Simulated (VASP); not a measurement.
Given:

```
CELL_PARAMETERS angstrom
      4.44589     0.00000     0.00000
      0.00000     2.76093     0.00000
      0.00000     0.00000     4.82102
ATOMIC_POSITIONS crystal
  Mo 0.25000 0.00000 0.82909
  Mo 0.75000 0.00000 0.17091
  Ir 0.25000 0.50000 0.32414
  Ir 0.75000 0.50000 0.67586
```

These are PBE GGA, VASP's PBE PAW potentials (set 64) (plane waves; VASP) values and carry that method's errors. Numerical set-up: 400 eV cut-off, 5×8×5 Γ-centred mesh, first-order Methfessel-Paxton smearing of 0.10 eV, potentials Mo_sv Ir.

Question: What does the run give for the energy per atom (σ→0), pressure?

Answer: 
```
Quantity                        Result
---------------------  ---------------
energy per atom (σ→0)  -10.236 eV/atom
pressure                      3.52 GPa
```

The structure comes from a computed database's MoIr entry (Pmma); how it stands against other phases isn't given here. The cell was not relaxed at this level.
